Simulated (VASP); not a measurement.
A VASP calculation is set up with these files.

KPOINTS:
```
Automatic mesh
0
Gamma
7 7 7
0 0 0
```

File POSCAR:
```
Ni3Al
1
    3.5700000000     0.0000000000     0.0000000000
    0.0000000000     3.5700000000     0.0000000000
    0.0000000000     0.0000000000     3.5700000000
Al Ni
1 3
Direct
  0.0000000000   0.0000000000   0.0000000000
  0.0000000000   0.5000000000   0.5000000000
  0.5000000000   0.0000000000   0.5000000000
  0.5000000000   0.5000000000   0.0000000000
```

**INCAR**
```
SYSTEM = Ni3Al
PREC = Accurate
ENCUT = 400
EDIFF = 1E-6
NELM = 100
ALGO = Normal
LREAL = .FALSE.
LASPH = .TRUE.
ISMEAR = 1
SIGMA = 0.1
LMAXMIX = 4
ISPIN = 2
MAGMOM = 0.0 0.5 0.5 0.5
LORBIT = 10
LWAVE = .FALSE.
LCHARG = .FALSE.
ISIF = 2
METAGGA = R2SCAN
LEPSILON = .TRUE.
```

POTCAR, in this order: Al Ni (PBE.64 set). Program: vasp_std.

The run wrote:

### standard output
```
 POSCAR found type information on POSCAR AlNi
 POSCAR found :  2 types and       4 ions
 Reading from existing POTCAR
 Reading from existing POTCAR

 -----------------------------------------------------------------------------
|                                                                             |
|               ----> ADVICE to this user running VASP <----                  |
|                                                                             |
|     You enforced a specific xc type in the INCAR file but a different       |
|     type was found in the POTCAR file.                                      |
|     I HOPE YOU KNOW WHAT YOU ARE DOING!                                     |
|                                                                             |
 -----------------------------------------------------------------------------

 LDA part: xc-table for (None), standard interpolation
 POSCAR, INCAR and KPOINTS ok, starting setup
 WAVECAR not read
 entering main loop
       N       E                     dE             d eps       ncg     rms          rms(c)
DAV:   1     0.149075142265E+03    0.14908E+03   -0.12679E+04  1704   0.170E+03
DAV:   2    -0.436815510397E+02   -0.19276E+03   -0.18438E+03  1680   0.335E+02
DAV:   3    -0.522383207168E+02   -0.85568E+01   -0.80801E+01  1830   0.985E+01
DAV:   4    -0.523783642936E+02   -0.14004E+00   -0.13963E+00  1950   0.112E+01
DAV:   5    -0.523834758086E+02   -0.51115E-02   -0.51107E-02  1982   0.204E+00    0.198E+01
DAV:   6    -0.497901869406E+02    0.25933E+01   -0.75694E+01  1836   0.148E+02    0.227E+01
DAV:   7    -0.441742112559E+02    0.56160E+01   -0.18426E+01  1906   0.737E+01    0.289E+00
DAV:   8    -0.442890318175E+02   -0.11482E+00   -0.64834E-01  1878   0.883E+00    0.211E+00
DAV:   9    -0.442695165616E+02    0.19515E-01   -0.74046E-02  2058   0.380E+00    0.100E+00
DAV:  10    -0.442680038049E+02    0.15128E-02   -0.11381E-02  2070   0.141E+00    0.548E-01
DAV:  11    -0.442676907040E+02    0.31310E-03   -0.31914E-03  2002   0.834E-01    0.196E-01
DAV:  12    -0.442678371098E+02   -0.14641E-03   -0.37730E-04  1958   0.231E-01    0.708E-02
DAV:  13    -0.442678115914E+02    0.25518E-04   -0.86541E-05  1899   0.146E-01    0.183E-02
DAV:  14    -0.442678139674E+02   -0.23760E-05   -0.59393E-06  1894   0.277E-02    0.759E-03
DAV:  15    -0.442678145411E+02   -0.57370E-06   -0.12263E-06  1043   0.139E-02
   1 F= -.44267815E+02 E0= -.44267901E+02  d E =0.260123E-03  mag=     0.9208

 -----------------------------------------------------------------------------
|                                                                             |
|     EEEEEEE  RRRRRR   RRRRRR   OOOOOOO  RRRRRR      ###     ###     ###     |
|     E        R     R  R     R  O     O  R     R     ###     ###     ###     |
|     E        R     R  R     R  O     O  R     R     ###     ###     ###     |
|     EEEEE    RRRRRR   RRRRRR   O     O  RRRRRR       #       #       #      |
|     E        R   R    R   R    O     O  R   R                               |
|     E        R    R   R    R   O     O  R    R      ###     ###     ###     |
|     EEEEEEE  R     R  R     R  OOOOOOO  R     R     ###     ###     ###     |
|                                                                             |
|     You have switched on METAGGA and linear-response routines. This         |
|     combination is currently not supported. If you have selected            |
|     LEPSILON=.TRUE., you can try using LCALCEPS=.TRUE. instead. In all      |
|     other cases, VASP will stop. SOOO sorry...                              |
|                                                                             |
|       ---->  I REFUSE TO CONTINUE WITH THIS SICK JOB ... BYE!!! <----       |
|                                                                             |
 -----------------------------------------------------------------------------
```

Task: Read input and log: which fault does this run have?
A) molecular dynamics (IBRION = 0) was asked for without POTIM
B) IBRION is misspelt, so VASP ignores the line and takes its default
C) LEPSILON was set with a meta-GGA
D) EDIFFG is positive, so the stop tests the energy change and not the forces

Result: C, LEPSILON was set with a meta-GGA. VASP stops with an error: You have switched on METAGGA and linear-response routines. This combination is currently not supported. If you have selected LEPSILON=.TRUE., you can try using LCALCEPS=.TRUE. instead. In all other cases, VASP will stop. SOOO sorry... ----> I REFUSE TO CONTINUE WITH THIS SICK JOB ... BYE!!! <----

To mend it here, remove LEPSILON: Ni3Al is a metal, so it has no finite static electronic dielectric constant to compute. For an insulator, use a GGA with LEPSILON, or finite fields (LCALCEPS) with the meta-GGA. The plain static run on this cell (PBE GGA, plane waves, VASP's PBE PAW potentials (set 64)) converges, and its OSZICAR ends with
```
   1 F= -.21900457E+02 E0= -.21900469E+02  d E =0.364231E-04  mag=     0.7876
```

The compound is Ni3Al in the L1_2 structure. The cell was not relaxed at this level.
